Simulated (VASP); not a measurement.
# LuSi2Ru2 (I4/mmm) in VASP: single point with r2SCAN

Aim: the single point of LuSi2Ru2 with r2SCAN.

Program: VASP 6.6.1. These are calculated values, not measurements. Logs are shortened: lines on timing, memory, paths and dates and some standing lists are left out, and cuts for length are marked.

## 1. The cell of the first run

It takes space group I4/mmm (No. 139, tetragonal). The conventional cell has a = 4.136 Å, b = 4.136 Å, c = 9.418 Å, α = 90.00°, β = 90.00°, γ = 90.00°. Within 3.2 Å of Si (site symmetry 4mm) lie 4 Ru at 2.35 Å and 1 Si at 2.46 Å and 4 Lu at 3.17 Å. Lu (site symmetry 4/mmm) has 8 Ru at 3.13 Å and 10 Si at 3.17 to 3.48 Å and 4 Lu at 4.14 Å within 4.2 Å. Ru (site symmetry -4m2) has 4 Si at 2.35 Å and 4 Ru at 2.92 Å and 4 Lu at 3.13 Å within 3.2 Å.

## 2. Single point, r2SCAN

File POSCAR:

```
LuSi2Ru2
1.0
    0.0000000000      4.1361453617      0.0000002076
    4.1361453617      0.0000000000      0.0000002076
    2.0680729172      2.0680729172     -4.7089415941
Si Lu Ru
2 1 2
Direct
    0.3693113848      0.3693113848      0.2613772304
    0.6306886152      0.6306886152      0.7386227696
    0.0000000000      0.0000000000      0.0000000000
    0.7500000000      0.2500000000      0.5000000000
    0.2500000000      0.7500000000      0.5000000000
```

File INCAR.step1:

```
SYSTEM = LuSi2Ru2
  ALGO = Normal
  EDIFF = 1E-5
  ENCUT = 620
  GGA = PE
  GGA_COMPAT = .FALSE.
  ISMEAR = 1
  LASPH = .TRUE.
  LCHARG = .FALSE.
  LREAL = .FALSE.
  LWAVE = .TRUE.
  NBANDS = 40
  NELM = 120
  PREC = Accurate
  SIGMA = 0.025
```

File INCAR.step2:

```
SYSTEM = LuSi2Ru2
  ALGO = Normal
  EDIFF = 1E-6
  ENCUT = 620
  GGA_COMPAT = .FALSE.
  ISIF = 2
  ISMEAR = 1
  ISTART = 1
  LASPH = .TRUE.
  LCHARG = .FALSE.
  LMIXTAU = .TRUE.
  LREAL = .FALSE.
  LWAVE = .FALSE.
  METAGGA = R2SCAN
  NBANDS = 40
  NELM = 120
  PREC = Accurate
  SIGMA = 0.025
```

File KPOINTS:

```
k-points
0
G
  5 5 5
  0 0 0
```

Potentials or basis: VASP PAW PBE potentials, release 64 (Si, Lu, Ru_sv).

Started as:

```console
$ cat potpaw_PBE.64/Si/POTCAR potpaw_PBE.64/Lu/POTCAR potpaw_PBE.64/Ru_sv/POTCAR > POTCAR
$ cp INCAR.step1 INCAR
$ mpirun -np 1 vasp_std > vasp.out
$ cp INCAR.step2 INCAR
$ mpirun -np 1 vasp_std > vasp.out
```

OUTCAR:

```text
SYSTEM = LuSi2Ru2
   EDIFF = 1E-6
   ENCUT = 620
   ISIF = 2
   ISMEAR = 1
   ISTART = 1
   LASPH = .TRUE.
   LREAL = .FALSE.
   METAGGA = R2SCAN
   NELM = 120
   PREC = Accurate

 ion  position               nearest neighbor table
   1  0.369  0.369  0.261-   5 2.35   4 2.35   4 2.35   5 2.35   2 2.46   3 3.17   3 3.17   3 3.17
                             3 3.17   3 3.48
   2  0.631  0.631  0.739-   5 2.35   4 2.35   4 2.35   5 2.35   1 2.46   3 3.17   3 3.17   3 3.17
                             3 3.17   3 3.48
   3  0.000  0.000  0.000-   4 3.13   5 3.13   4 3.13   5 3.13   4 3.13   5 3.13   4 3.13   5 3.13
                             2 3.17   1 3.17   2 3.17   1 3.17   2 3.17   1 3.17   2 3.17   1 3.17
   4  0.750  0.250  0.500-   1 2.35   2 2.35   2 2.35   1 2.35   3 3.13   3 3.13   3 3.13   3 3.13

   5  0.250  0.750  0.500-   1 2.35   2 2.35   2 2.35   1 2.35   3 3.13   3 3.13   3 3.13   3 3.13

  LATTYP: Found a body centered tetragonal cell.
 ALAT       =     4.1361453617
 C/A-ratio  =     2.2769711361

  Lattice vectors:

 A1 = (  -2.0680729172,   2.0680724445,   4.7089418017)
 A2 = (   2.0680724445,  -2.0680729172,   4.7089418017)
 A3 = (   2.0680729172,   2.0680729172,  -4.7089415941)

Analysis of symmetry for initial positions (statically):
=====================================================================
 Subroutine PRICEL returns:
 Original cell was already a primitive cell.

 Routine SETGRP: Setting up the symmetry group for a
 body centered tetragonal supercell.

 Subroutine GETGRP returns: Found 16 space group operations
 (whereof 16 operations were pure point group operations)
 out of a pool of 16 trial point group operations.

The static configuration has the point symmetry D_4h.

Analysis of symmetry for dynamics (positions and initial velocities):
=====================================================================
 Subroutine PRICEL returns:
 Original cell was already a primitive cell.

 Routine SETGRP: Setting up the symmetry group for a
 body centered tetragonal supercell.

 Subroutine GETGRP returns: Found 16 space group operations
 (whereof 16 operations were pure point group operations)
 out of a pool of 16 trial point group operations.

The dynamic configuration has the point symmetry D_4h.

 Subroutine INISYM returns: Found 16 space group operations
 (whereof 16 operations are pure point group operations),
 and found     1 'primitive' translations

----------------------------------------------------------------------------------------

                                     Primitive cell

  volume of cell :      80.5592

  direct lattice vectors                    reciprocal lattice vectors
     0.000000000  4.136145362  0.000000208    -0.000000005  0.241770995  0.106180980
     4.136145362  0.000000000  0.000000208     0.241770995 -0.000000005  0.106180980
     2.068072917  2.068072917 -4.708941594     0.000000011  0.000000011 -0.212361937

  length of vectors
     4.136145362  4.136145362  5.543282612     0.264059869  0.264059869  0.212361937

  position of ions in fractional coordinates (direct lattice)
     0.369311385  0.369311385  0.261377230
     0.630688615  0.630688615  0.738622770
     0.000000000  0.000000000  0.000000000
     0.750000000  0.250000000  0.500000000
     0.250000000  0.750000000  0.500000000

  ion indices of the primitive-cell ions
   primitive index   ion index
                 1           1
                 2           2
                 3           3
                 4           4
                 5           5

----------------------------------------------------------------------------------------

 KPOINTS: k-points

Automatic generation of k-mesh.
 Grid dimensions read from file:
 generate k-points for:    5    5    5

 Generating k-lattice:

  Cartesian coordinates                     Fractional coordinates (reciprocal lattice)
    -0.000000001  0.048354199  0.021236196     0.200000000 -0.000000000  0.000000000
     0.048354199 -0.000000001  0.021236196    -0.000000000  0.200000000  0.000000000
     0.000000002  0.000000002 -0.042472387     0.000000000  0.000000000  0.200000000

  Length of vectors
     0.052811974  0.052811974  0.042472387

  Shift w.r.t. Gamma in fractional coordinates (k-lattice)
     0.000000000  0.000000000  0.000000000

 Subroutine IBZKPT returns following result:
 ===========================================

 Found     18 irreducible k-points:

 Following reciprocal coordinates:
            Coordinates               Weight
  0.000000  0.000000  0.000000      1.000000
  0.200000  0.000000 -0.000000      8.000000
  0.400000  0.000000  0.000000      8.000000
  0.200000  0.200000 -0.000000      8.000000
  0.400000  0.200000  0.000000     16.000000
 -0.400000  0.200000 -0.000000     16.000000
[... 10 lines left out ...]
 -0.000000 -0.000000  0.400000      2.000000
 -0.200000 -0.000000  0.400000      4.000000
   k-points           NKPTS =     18   k-points in BZ     NKDIM =     18   number of bands    NBANDS=     40
   number of dos      NEDOS =    301   number of ions     NIONS =      5
   total plane-waves  NPLWV =  62208
   dimension x,y,z NGX =    36 NGY =   36 NGZ =   48
   dimension x,y,z NGXF=    72 NGYF=   72 NGZF=   96
   ions per type =               2   1   2
   NGX,Y,Z   is equivalent  to a cutoff of  14.47, 14.47, 14.40 a.u.
   NGXF,Y,Z  is equivalent  to a cutoff of  28.94, 28.94, 28.79 a.u.
 SYSTEM =  LuSi2Ru2
   PREC   = accura    normal or accurate (medium, high low for compatibility)
   ISTART =      1    job   : 0-new  1-cont  2-samecut
   ICHARG =      0    charge: 1-file 2-atom 10-const
   ISPIN  =      1    spin polarized calculation?
   LNONCOLLINEAR =      F non collinear calculations
   LSORBIT =      F    spin-orbit coupling
   LASPH  =      T    aspherical Exc in radial PAW
   ENCUT  =  620.0 eV  45.57 Ry    6.75 a.u.   8.40  8.40 11.25*2*pi/ulx,y,z
   NELM   =    120;   NELMIN=  2; NELMDL=  0     # of ELM steps
   EDIFF  = 0.1E-05   stopping-criterion for ELM
   LREAL  =      F    real-space projection
   EDIFFG = 0.1E-04   stopping-criterion for IOM
   NSW    =      0    number of steps for IOM
   IBRION =     -1    ionic relax: 0-MD 1-quasi-New 2-CG
   NFREE  =      0    steps in history (QN), initial steepest desc. (CG)
   ISIF   =      2    stress and relaxation
   ISYM   =      2    0-nonsym 1-usesym 2-fastsym
   POTIM  = 0.5000    time-step for ionic-motion
   TEBEG  =    0.0;   TEEND  =   0.0 temperature during run
   PSTRESS=    0.0 pullay stress
   NELECT =      65.0000    total number of electrons
   NUPDOWN=      -1.0000    fix difference up-down
   EMIN   =  10.00;   EMAX   =-10.00  energy-range for DOS
   EFERMI =   0.00;   METHOD = LEGACY
   ISMEAR =     1;   SIGMA  =   0.03  broadening in eV -4-tet -1-fermi 0-gaus
   EFERMI_NEDOS =   21; number of points for ismear=-14 and -15
   IALGO  =     38    algorithm
   IMIX   =      4    mixing-type and parameters
     AMIX     =   0.40;   BMIX     =  1.00
     AMIX_MAG =   1.60;   BMIX_MAG =  1.00
  volume/ion in A,a.u.               =      16.11       108.73
  Fermi-wavevector in a.u.,A,eV,Ry     =   1.524080  2.880093 31.603866  2.322819
  Thomas-Fermi vector in A             =   2.632435
   LORBIT       =      0    0 simple, 1 ext, 2 COOP (PROOUT), +10 PAW based schemes
   METAGGA = R2SCAN    functional components
   LHFCALC =     F    Hartree Fock is set to
   AEXX    =    0.0000 exact exchange contribution
   IVDW    =     0    specifies the selected vdW correction
   LEPSILON=     F    determine dielectric tensor
   LRPA    =     F    only Hartree local field effects (RPA)
 non-spin polarized calculation
 Methfessel and Paxton  Order N= 1 SIGMA  =   0.03
  energy-cutoff  :      620.00
  volume of cell :       80.56
 maximum number of plane-waves:      2863
 NGX is ok and might be reduce to    36
   NGX = 17   NGY = 17   NGZ = 23

 number of electron      65.0000003 magnetization

 Free energy of the ion-electron system (eV)
  ---------------------------------------------------
  ext. energy  EPLUGINS =         0.00000000
  ---------------------------------------------------
  free energy    TOTEN  =      -111.20722450 eV

  energy without entropy =     -111.20682452  energy(sigma->0) =     -111.20709117

 E-fermi :   8.9826     XC(G=0): -13.1628

 val. band max:        8.9755500906   @ k =  -0.0000  -0.0000   0.2000
 cond. band min:       8.9830484244   @ k =   0.4000   0.4000   0.2000
 fundamental gap:      0.0074983338
 Fermi energy:         8.9826397533

 k-point     1 :       0.0000    0.0000    0.0000
  band No.  band energies     occupation
      1     -65.1567      2.00000
      2     -65.1087      2.00000
      3     -48.8257      2.00000
      4     -34.6101      2.00000
      5     -34.6101      2.00000
      6     -34.3628      2.00000
[... 32 lines left out ...]
     39      13.7070      0.00000
     40      14.0522      0.00000

 k-point     2 :       0.2000    0.0000   -0.0000
  band No.  band energies     occupation
      1     -65.1520      2.00000
      2     -65.1132      2.00000
      3     -48.8255      2.00000
      4     -34.5887      2.00000
      5     -34.5862      2.00000
      6     -34.3840      2.00000
[... 32 lines left out ...]
     39      14.6053      0.00000
     40      14.8839      0.00000

 k-point     3 :       0.4000    0.0000    0.0000
  band No.  band energies     occupation
      1     -65.1399      2.00000
      2     -65.1251      2.00000
      3     -48.8251      2.00000
      4     -34.5299      2.00000
      5     -34.5235      2.00000
      6     -34.4517      2.00000
[... 595 lines left out ...]
  band No.  band energies     occupation
      1     -65.1566      2.00000
      2     -65.1087      2.00000
      3     -48.8259      2.00000
      4     -34.6102      2.00000
      5     -34.6102      2.00000
      6     -34.3621      2.00000
[... 32 lines left out ...]
     39      13.8471      0.00000
     40      14.8319      0.00000

 k-point    18 :      -0.2000   -0.0000    0.4000
  band No.  band energies     occupation
      1     -65.1520      2.00000
      2     -65.1132      2.00000
      3     -48.8256      2.00000
      4     -34.5887      2.00000
      5     -34.5864      2.00000
      6     -34.3841      2.00000
[... 32 lines left out ...]
     39      13.5211      0.00000
     40      14.3195      0.00000

------------------------ aborting loop because EDIFF is reached ----------------------------------------

  FORCE on cell =-STRESS in cart. coord.  units (eV):
  Direction    XX          YY          ZZ          XY          YZ          ZX
  --------------------------------------------------------------------------------------
  -------------------------------------------------------------------------------------
  Total        0.1551574      0.1551574      0.1042862      0.0000000      0.0000000      0.0000000
  in kB        3.0858020      3.0858020      2.0740651      0.0000000      0.0000001      0.0000001
  external PRESSURE =       2.7485564 kB  Pullay stress =       0.0000000 kB

 VOLUME and BASIS-vectors are now :
 -----------------------------------------------------------------------------
  energy-cutoff  :      620.00
  volume of cell :       80.56
      direct lattice vectors                 reciprocal lattice vectors
     0.000000000  4.136145362  0.000000208    -0.000000005  0.241770995  0.106180980
     4.136145362  0.000000000  0.000000208     0.241770995 -0.000000005  0.106180980
     2.068072917  2.068072917 -4.708941594     0.000000011  0.000000011 -0.212361937

 POSITION                                       TOTAL-FORCE (eV/Angst)
 -----------------------------------------------------------------------------------
      2.06807      2.06807     -1.23081        -0.000000     -0.000000      0.021842
      4.13615      4.13615     -3.47813         0.000000      0.000000     -0.021842
      0.00000      0.00000      0.00000        -0.000000     -0.000000     -0.000000
      2.06807      4.13615     -2.35447         0.000000     -0.000000     -0.000000
      4.13615      2.06807     -2.35447        -0.000000      0.000000     -0.000000
 -----------------------------------------------------------------------------------
    total drift:                               -0.000000      0.000000     -0.000000

  FREE ENERGIE OF THE ION-ELECTRON SYSTEM (eV)
  ---------------------------------------------------
  free  energy   TOTEN  =      -111.2072245030 eV

  energy  without entropy=     -111.2068245182  energy(sigma->0) =     -111.20709117
```

It took 3 min on 1 thread of Intel Xeon Platinum 8488C (Sapphire Rapids), shared host; peak memory 0.3 GiB.

What came out:

```
Free energy            : -111.2072 eV
Pressure               : 0.3 GPa
Largest force          : 0.022 eV/Å
Band gap on the k mesh : zero (an odd number of electrons rules out a gap without spin polarisation)
```

Forces on the atoms (eV/Å):
```
Si   0.000  0.000  0.022
Si   0.000  0.000 -0.022
Lu   0.000  0.000  0.000
Ru   0.000  0.000  0.000
Ru   0.000  0.000  0.000
```

Stress tensor (GPa, compression positive):
```
0.31 0.00 0.00
0.00 0.31 0.00
0.00 0.00 0.21
```

Caveat: the PAW data sets were made with another functional, which shifts forces and pressure a little; spin-orbit coupling is left out, which moves the levels of the heavy elements.
